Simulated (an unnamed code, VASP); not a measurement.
**ZrN (ZrN strained to the junction's net) in two plane-wave programs**

One calculation is typed for both programs; each brings its own data sets. How far apart do they land? The cell is generated by rule, not measured, and may not be a known phase. The structure shown is the end of the unnamed-code relaxation below.

Program: the unnamed code. Level of theory: plane waves, with VASP 6.6.1 beside it; PBE. Results are calculated unless marked as measured.

The structure was built from a prototype and need not be the compound's stable phase.

## 1. Set-up

It takes space group R-3m (No. 166, trigonal). Conventional cell: a = 3.415 Å, b = 3.415 Å, c = 7.663 Å, α = 90.00°, β = 90.00°, γ = 120.00°. Nearest to Zr lie 6 N at 2.35 Å. N has 6 Zr at 2.35 Å nearest. Farther neighbours and most contacts between anions are not listed.

## 2. The unnamed code: relaxation, PBE

The unnamed code runs on its default PAW (the set named soft_2) files.

This run makes the geometry at which the two programs are then compared.

File input.yaml:

```yaml
crystal:
  lattice:
    - [3.415, 0.0, 0.0]
    - [-1.7075, 2.9574767539, 0.0]
    - [0.0, 0.0, 7.6891320851]
  atoms:
    - { symbol: Zr, position: [0.0, 0.0, 0.0] }
    - { symbol: "N", position: [0.3333333333, 0.6666666667, 0.1666666667] }
    - { symbol: Zr, position: [0.6666666667, 0.3333333333, 0.3333333333] }
    - { symbol: "N", position: [0.0, 0.0, 0.5] }
    - { symbol: Zr, position: [0.3333333333, 0.6666666667, 0.6666666667] }
    - { symbol: "N", position: [0.6666666667, 0.3333333333, 0.8333333333] }
kpoints:
  mp_grid: { grid: [12, 12, 4] }
scf:
  occupations: { method: fermi_dirac, width: 0.1 }
  max_iter: 150
hamiltonian:
  xc: pbe
relax:
  f_tol: 0.01
  max_steps: 40
  cell: { fix: [a, b, angles] }
```

On the command line:

```bash
> dft run input.yaml --threads 4 --pin off --max-ram 12288MiB --backend cpu --events-out ev --progress --plain --runs-dir out
```

Numbers of over 12 decimals in the logs are rounded to 6 here.

Log:

```text
Engine: dft, x86_64-unknown-linux-gnu
Pseudopotentials: kind: paw
Pseudopotential: Zr, paw, valence charge 12, recommended cutoff 420 eV (normal), Zr.paw
Pseudopotential: N, paw, valence charge 5, recommended cutoff 420 eV (normal), N.paw
Functional definition: PBE
  parameter kappa = 0.804
  parameter beta = 0.066725
  exchange = pbe_x(kappa = kappa, mu = beta*pi^2/3)
  correlation = pbe_c(beta = beta)
Crystal: 6 atoms, lattice volume = 77.659 Å³
Basis set: ecut = 420 eV, 1513 PW (Γ), exchange–correlation on 48×48×108 points (8 copies of the dense FFT grid, shifted against one another)
Bands: 32, of which v1, the nominal top of the filled ones, is band 26 counted from 1 (25 counted from 0)
Symmetry: 36 space group operations
Space group: R-3m (ITA 166), of the structure as read, at distance tolerance 4.3e-5 Å
k-points: 69 of 576
Non-local potential: Zr, projectors of the file, l = 0: 3, l = 1: 2, l = 2: 2, l = 3: 2
Non-local potential: N, projectors of the file, l = 0: 2, l = 1: 2, l = 2: 1
PAW form: soft (Blöchl's): semilocal exchange-correlation on the pseudo side does not see the compensation charge
PAW one-centre angular grid: Zr, 590 points (default); XC on 64 Gauss nodes
PAW one-centre angular grid: N, 110 points (default); XC on 64 Gauss nodes
Initial density: superposition of atomic densities (neutral atoms: chi_scale 0, normalization atom), corrected by the library's trained network
Initial wavefunctions: pseudopotential atomic-orbital guess
Functional: x = pbe(κ = 0.804, μ = 0.219515), c = pbe(β = 0.066725)
SCF iter   1: F=—  HF=-13713.483744 eV  |F-HF|=—  |Δ(HF+E_count)|=         —  Δρ=2.16e-3  dr2=4.90e-3  ethr=1.77e-3  ⟨swp⟩=4.5  Hψ=8400  notcnv=0
preconditioner: auto → Kerker (q_TF=auto, 2.544 Å⁻¹)  [metal: Δε(μ)=0.008 eV  Ē_g=8.629 eV  σ=0.100 eV  W_gap=0.02  n_scr=24 (ndim 8)  ℏωp=21.9 eV  f_vac=0.000  D(μ)=2.06/eV (n_scr^D=10)]
SCF iter   2: F=—  HF=-13713.481109 eV  |F-HF|=—  |Δ(HF+E_count)|=   2.64e-3  Δρ=9.96e-4  dr2=7.11e-4  ethr=9.60e-6  ⟨swp⟩=2.1  Hψ=4230  notcnv=0
SCF iter   3: F=—  HF=-13713.480999 eV  |F-HF|=—  |Δ(HF+E_count)|=   1.10e-4  Δρ=4.50e-4  dr2=1.84e-4  ethr=1.39e-6  ⟨swp⟩=2.4  Hψ=3314  notcnv=0
SCF iter   4: F=—  HF=-13713.480967 eV  |F-HF|=—  |Δ(HF+E_count)|=   3.20e-5  Δρ=9.01e-5  dr2=5.22e-6  ethr=3.60e-7  ⟨swp⟩=3.0  Hψ=4487  notcnv=0
SCF iter   5: F=—  HF=-13713.480964 eV  |F-HF|=—  |Δ(HF+E_count)|=   3.08e-6  Δρ=1.43e-5  dr2=1.41e-7  ethr=1.02e-8  ⟨swp⟩=2.2  Hψ=3789  notcnv=0
SCF iter   6: F=-13713.480964 eV  HF=-13713.480964 eV  |F-HF|=1.17e-9  |Δ(HF+E_count)|=   2.97e-8  Δρ=2.49e-6  dr2=2.55e-9  ethr=1.96e-10  ⟨swp⟩=4.0  Hψ=6672  notcnv=0
SCF 1 converged in 6 iterations: F = -13713.480964 eV  dr2 = 2.55e-9
  greatest PAW one-centre occupation: 0.995 electrons in one spin orbital (limit 2), on the Zr atom at site 4 (counted from 0), in its partial waves of l = 0
relax step   1: F+E_penalty+E_count = -13713.48096400 eV  Δ(F+E_penalty+E_count) = +0.000e0 eV  max|allowed force component| = 1.349e-27 eV/Å  Δτ_max = 0.0000 Å  P = -14.040 GPa  Ω = 77.659 Å³  fix = [a, b, alpha, beta, gamma]  reactions: a -20.449, b -20.449 GPa  (6 SCF iters, dr2 threshold 1.00e-7 eV, accepted)
[...]
relax step   2: F+E_penalty+E_count = -13713.48120115 eV  Δ(F+E_penalty+E_count) = -2.371e-4 eV  max|allowed force component| = 4.519e-26 eV/Å  Δτ_max = 0.0000 Å  P = -12.395 GPa  Ω = 76.994 Å³  energy of the carried Pulay correction = +1.506e-3 eV  fix = [a, b, alpha, beta, gamma]  (4 SCF iters, dr2 threshold 6.00e-7 eV, rejected (line search))
[...]
relax step   3: F+E_penalty+E_count = -13713.48257939 eV  Δ(F+E_penalty+E_count) = -1.615e-3 eV  max|allowed force component| = 1.325e-28 eV/Å  Δτ_max = 0.0000 Å  P = -13.393 GPa  Ω = 77.394 Å³  energy of the carried Pulay correction = +5.985e-4 eV  fix = [a, b, alpha, beta, gamma]  reactions: a -20.085, b -20.085 GPa  (7 SCF iters, accepted)
[...]
relax step   4: F+E_penalty+E_count = -13713.48198618 eV  Δ(F+E_penalty+E_count) = +5.932e-4 eV  max|allowed force component| = 4.873e-28 eV/Å  Δτ_max = 0.0000 Å  P = -13.405 GPa  Ω = 77.394 Å³  fix = [a, b, alpha, beta, gamma]  reactions: a -20.093, b -20.093 GPa  stress off target by 2.95e-2 GPa on what of the cell is left free  SCF on the basis re-selected at this cell (its energy is not comparable with the rows above)  (4 SCF iters)
basis re-selected at this cell: Δ(F+E_penalty+E_count) = +5.932e-4 eV, ΔP = -0.012 GPa vs the last step (what re-selecting the basis moved, of the pressure what is left beyond the Pulay correction that the steps carried, after the strain that the cell walked since its last selection, with what the two solves' SCF thresholds leave and, on support functions, any second-order correction that the steps lacked; it is no m [...]
SCF converged after 4 iterations
Free energy (F): -13713.481986 eV
Harris-Foulkes:  -13713.481986 eV  (|F-HF|=0.00e0)
Internal energy: -13713.413705 eV  (E = F + TS)
E sigma→0 (E₀):  -13713.447846 eV
Entropy (-TS):   -0.068281 eV (-11.380 meV/atom)
Fermi energy:    16.379261 eV
--- Per-component energies (eV) ---
  E_band       = -140.397520
  E_kinetic    = 1388.480307
  E_local      = -1984.301897  (includes V_loc(G=0)·N_el)
  E_nonlocal   = 369.218146
  E_hartree    = 593.250272
  E_xc         = -668.527468
  E_vxc        = -806.476241  (∫ρ·V_xc dr)
  E_paw        = -9240.339350  (= ΣΔE_a)
  E_vpaw       = -293.818669  (= ΣTr[D̂ρ^β])
  E_aug_tail   = 0.000348  (compensation charges beyond the density's cutoff)
  E_ewald      = -4171.194064
  E_smearing   = -0.068281  (= −TS)
  E_closure    = 0.000000  (closes the sum)
  Σ components = -13713.481986   (vs F -13713.481986, Δ=0.00e0)
--- Forces (eV/Å), atoms counted from 1 ---
  atom   1  Zr     0.00000000    -0.00000000     0.00000000
  atom   2  N      0.00000000     0.00000000     0.00000000
  atom   3  Zr    -0.00000000     0.00000000     0.00000000
  atom   4  N      0.00000000    -0.00000000     0.00000000
  atom   5  Zr     0.00000000     0.00000000     0.00000000
  atom   6  N      0.00000000    -0.00000000     0.00000000
  max |Σ_I F_I| component: 6.52e-28 eV/Å
--- Stress (GPa, compression-positive) ---
      -20.092617       0.000000       0.000000
        0.000000     -20.092617      -0.000000
        0.000000      -0.000000      -0.029523
  P = ⅓ Tr σ = -13.4049 GPa (-134.049 kbar)
--- Relaxed structure (3 steps of the walk, 2 accepted, 1 SCFs on fresh bases) ---
  F+E_penalty+E_count = -13713.48198618 eV   max|allowed force component| = 4.873e-28 eV/Å   (the final SCF, on the basis selected at the relaxed cell)
  cell:  # Å, volume = 77.3938 Å³
    - [3.415000, 0, 0]
    - [-1.707500, 2.957477, 0]
    - [0, 0, 7.662916]
  atoms:
    - { symbol: Zr, position: [0, 0, 0] }
    - { symbol: N, position: [0.333333, 0.666667, 0.166667] }
    - { symbol: Zr, position: [0.666667, 0.333333, 0.333333] }
    - { symbol: N, position: [0, 0, 0.5] }
    - { symbol: Zr, position: [0.333333, 0.666667, 0.666667] }
    - { symbol: N, position: [0.666667, 0.333333, 0.833333] }
```

Elapsed: 16 s, on 4 threads of Intel Xeon Platinum 8259CL at 2.50GHz (Skylake/Cascade Lake), shared host; peak memory 0.56 GiB.

In the SCF lines HF is the Harris–Foulkes energy and dr2 the Hartree energy of the density residual, in eV; the loop may stop once dr2 is under the threshold and the program's other checks hold. Hψ counts applications of the Hamiltonian.

## 3. VASP: single point, PBE

The same cell, functional, mesh and smearing now go to VASP, with its own data sets.

Lines of VASP's logs that name or quote its potential files are left out.

File INCAR:

```
SYSTEM = ZrN
PREC = Accurate
ENCUT = 600
EDIFF = 1E-06
NELM = 120
ISMEAR = -1
SIGMA = 0.1
LREAL = .FALSE.
ALGO = Normal
GGA = PE
NBANDS = 31
LASPH = .TRUE.
LORBIT = 11
LWAVE = .FALSE.
LCHARG = .FALSE.
ISIF = 2
GGA_COMPAT = .FALSE.
KPAR = 2
```

File POSCAR:

```
ZrN
1.0
    3.4150000000      0.0000000000      0.0000000000
   -1.7075000000      2.9574767539      0.0000000000
    0.0000000000      0.0000000000      7.6629157162
Zr N
3 3
Direct
    0.0000000000      0.0000000000      0.0000000000
    0.6666666667      0.3333333333      0.3333333333
    0.3333333333      0.6666666667      0.6666666667
    0.3333333333      0.6666666667      0.1666666667
    0.0000000000      0.0000000000      0.5000000000
    0.6666666667      0.3333333333      0.8333333333
```

File KPOINTS:

```
Automatic mesh
0
Gamma
12 12 4
0 0 0
```

Potentials, in the order of the species: Zr_sv and N (PBE family, release 64).

On the command line:

```bash
> mpirun -np 2 vasp_std
```

Log:

```text
[banner, memory and clock lines left out]
running    2 mpi-ranks, on    1 nodes
 distrk:  each k-point on    1 cores,    2 groups
 distr:  one band on    1 cores,    1 groups

 POSCAR found type information on POSCAR ZrN
 POSCAR found :  2 types and       6 ions
 LDA part: xc-table for (Slater+PW92), standard interpolation
 POSCAR, INCAR and KPOINTS ok, starting setup
 FFT: planning ... GRIDC
 FFT: planning ... GRID_SOFT
 FFT: planning ... GRID
 WAVECAR not read
 entering main loop
       N       E                     dE             d eps       ncg     rms          rms(c)
DAV:   1     0.540372101023E+03    0.54037E+03   -0.30598E+04  4278   0.186E+03
DAV:   2    -0.237238582722E+02   -0.56410E+03   -0.55098E+03  5106   0.497E+02
DAV:   3    -0.689252150095E+02   -0.45201E+02   -0.44738E+02  6708   0.124E+02
DAV:   4    -0.711289021180E+02   -0.22037E+01   -0.22003E+01  6336   0.240E+01
DAV:   5    -0.711870755303E+02   -0.58173E-01   -0.58167E-01  5944   0.381E+00    0.327E+01
DAV:   6    -0.608841223432E+02    0.10303E+02   -0.68718E+01  5007   0.395E+01    0.140E+01
DAV:   7    -0.607299756867E+02    0.15415E+00   -0.65959E+00  6652   0.115E+01    0.803E+00
DAV:   8    -0.606888349403E+02    0.41141E-01   -0.44966E-01  5299   0.416E+00    0.956E-01
DAV:   9    -0.606784142221E+02    0.10421E-01   -0.14423E-01  6366   0.151E+00    0.639E-01
DAV:  10    -0.606777662152E+02    0.64801E-03   -0.20686E-02  5338   0.917E-01    0.142E-01
DAV:  11    -0.606778560047E+02   -0.89790E-04   -0.85986E-04  6415   0.210E-01    0.497E-02
DAV:  12    -0.606778299732E+02    0.26031E-04   -0.57506E-05  5817   0.431E-02    0.353E-03
DAV:  13    -0.606778310466E+02   -0.10733E-05   -0.19223E-06  4177   0.937E-03    0.288E-03
DAV:  14    -0.606778309322E+02    0.11431E-06   -0.47211E-07  3546   0.405E-03
   1 F= -.60677831E+02 E0= -.60643709E+02  d E =-.682433E-01
```

From OUTCAR (step 3):

```text
ion  position               nearest neighbor table
   1  0.000  0.000  0.000-   4 2.35   6 2.35   4 2.35   6 2.35   6 2.35   4 2.35   2 3.23   3 3.23
                             3 3.23   2 3.23   3 3.23   2 3.23
   2  0.667  0.333  0.333-   4 2.35   4 2.35   5 2.35   4 2.35   5 2.35   5 2.35   1 3.23   1 3.23
                             1 3.23   3 3.23   3 3.23   3 3.23
   3  0.333  0.667  0.667-   6 2.35   6 2.35   5 2.35   6 2.35   5 2.35   5 2.35   1 3.23   1 3.23
                             1 3.23   2 3.23   2 3.23   2 3.23
   4  0.333  0.667  0.167-   2 2.35   2 2.35   1 2.35   2 2.35   1 2.35   1 2.35
   5  0.000  0.000  0.500-   2 2.35   3 2.35   3 2.35   2 2.35   2 2.35   3 2.35
   6  0.667  0.333  0.833-   3 2.35   3 2.35   1 2.35   3 2.35   1 2.35   1 2.35

  LATTYP: Found a hexagonal cell.
 ALAT       =     3.4150000000
 C/A-ratio  =     2.2438991848

 Subroutine GETGRP returns: Found 12 space group operations
 (whereof 12 operations were pure point group operations)

The static configuration has the point symmetry D_3d.

 Found     69 irreducible k-points:

   k-points           NKPTS =     69   k-points in BZ     NKDIM =     69   number of bands    NBANDS=     31

   dimension x,y,z NGX =    28 NGY =   28 NGZ =   64
   dimension x,y,z NGXF=    56 NGYF=   56 NGZF=  128

   ENCUT  =  600.0 eV  44.10 Ry    6.64 a.u.   6.82  6.82 15.30*2*pi/ulx,y,z

   NELECT =      51.0000    total number of electrons

 k-points in reciprocal lattice and weights: Automatic mesh
   0.00000000  0.00000000  0.00000000       0.002
   0.08333333  0.00000000  0.00000000       0.010
   0.16666667  0.00000000  0.00000000       0.010
   0.25000000  0.00000000  0.00000000       0.010
   0.33333333  0.00000000  0.00000000       0.010
   0.41666667  0.00000000  0.00000000       0.010
   0.50000000  0.00000000  0.00000000       0.005
   0.08333333  0.08333333  0.00000000       0.010
   0.16666667  0.08333333  0.00000000       0.021
[...]
0.33333333  0.25000000  0.50000000       0.021
   0.33333333  0.33333333  0.50000000       0.003

 average (electrostatic) potential at core
       1 -73.5128       2 -73.5128       3 -73.5128       4 -58.4053       5 -58.4053
       6 -58.4053

 E-fermi :  11.0474

 k-point     1 :       0.0000    0.0000    0.0000
  band No.  band energies     occupation
    ...
     22       8.4596      2.00000
     23       8.4596      2.00000
     24       8.8417      2.00000
     25      10.2907      1.99897
     26      10.2907      1.99897
     27      11.3228      0.11967
     28      12.2376      0.00001
     29      12.2376      0.00001
     30      12.6299      0.00000
     31      12.6300      0.00000

 k-point     2 :       0.0833    0.0000    0.0000
  band No.  band energies     occupation
    ...
     22       7.9016      2.00000
     23       8.1848      2.00000
     24       8.5149      2.00000
     25      10.4717      1.99370
     26      10.5956      1.97840
     27      11.5015      0.02110
     28      11.5204      0.01750
     29      11.9625      0.00021
     30      12.5673      0.00000
     31      12.8387      0.00000

 k-point     3 :       0.1667    0.0000    0.0000
  band No.  band energies     occupation
    ...
     22       6.8666      2.00000
     23       7.6507      2.00000
     24       7.8634      2.00000
     25      10.5122      1.99057
     26      10.7033      1.93793
     27      11.2412      0.25177
     28      11.9864      0.00017
     29      11.9953      0.00015
     30      12.4252      0.00000
     31      13.4172      0.00000

  Total       -9.6570876     -9.6570876      0.0171655      0.0000000      0.0000000     -0.0000000
  in kB     -199.9174287   -199.9174287      0.3553543      0.0000000      0.0000000     -0.0000000
  external PRESSURE =    -133.1598344 kB  Pullay stress =       0.0000000 kB

  energy-cutoff  :      600.00
  volume of cell :       77.39
      direct lattice vectors                 reciprocal lattice vectors
     3.415000000  0.000000000  0.000000000     0.292825769  0.169063036  0.000000000
    -1.707500000  2.957476754  0.000000000     0.000000000  0.338126073  0.000000000
     0.000000000  0.000000000  7.662915716     0.000000000  0.000000000  0.130498630

 POSITION                                       TOTAL-FORCE (eV/Angst)
 -----------------------------------------------------------------------------------
      0.00000      0.00000      0.00000         0.000000     -0.000000      0.000000
      1.70750      0.98583      2.55431         0.000000     -0.000000      0.000000
     -0.00000      1.97165      5.10861        -0.000000     -0.000000      0.000000
     -0.00000      1.97165      1.27715         0.000000     -0.000000      0.000000
      0.00000      0.00000      3.83146         0.000000     -0.000000      0.000000
      1.70750      0.98583      6.38576        -0.000000      0.000000     -0.000000
 -----------------------------------------------------------------------------------
    total drift:                               -0.000000      0.000000      0.000000

  FREE ENERGIE OF THE ION-ELECTRON SYSTEM (eV)
  ---------------------------------------------------
  free  energy   TOTEN  =       -60.6778309322 eV

  energy  without entropy=      -60.6095876607  energy(sigma->0) =      -60.64370930

 total charge
# of ion       s       p       d       tot
------------------------------------------
    1        2.150   6.011   1.594   9.756
    2        2.150   6.011   1.594   9.756
    3        2.150   6.011   1.594   9.756
    4        1.235   2.420   0.000   3.656
    5        1.235   2.420   0.000   3.656
    6        1.235   2.420   0.000   3.656
--------------------------------------------------
tot         10.157  25.295   4.783  40.235

[... 3 further parts left out ...]
```

The run ends at a pressure of -13.32 GPa.

## 4. Side by side

Known differences besides the potentials themselves: the cutoff is 420 eV in the unnamed code and 600 eV in VASP; the unnamed code's pressure holds a Pulay correction, VASP's none. Total energies have different zeros and are not compared.

Both answers:

```
      quantity  unnamed   VASP  difference
pressure (GPa)  -13.40  -13.32       -0.09
```

## 5. Summary of results

```json
{
 "difference in pressure (single point, PBE)": "-0.089 GPa"
}
```

**Reading.** The difference in pressure is -0.089 GPa (single point, PBE), within the 1 GPa picked in this series as the mark of a large difference. How closely two codes agree says nothing of how well the functional describes the real material.

[Lines on the potential files, build, host, timing and source positions are cut from VASP's logs without a mark.]

[Logs are printed without paths, hosts, clocks, repeated set-up lines and the standing remarks that a program may print on its own settings, such as how far it seeks lower states.]

[Hosts, paths, dates, database ids (printed as entryN), source tags and the programs' standing remarks are cut or masked in the printed files.]

[VASP runs that did not converge can be left out without a line of their own.]
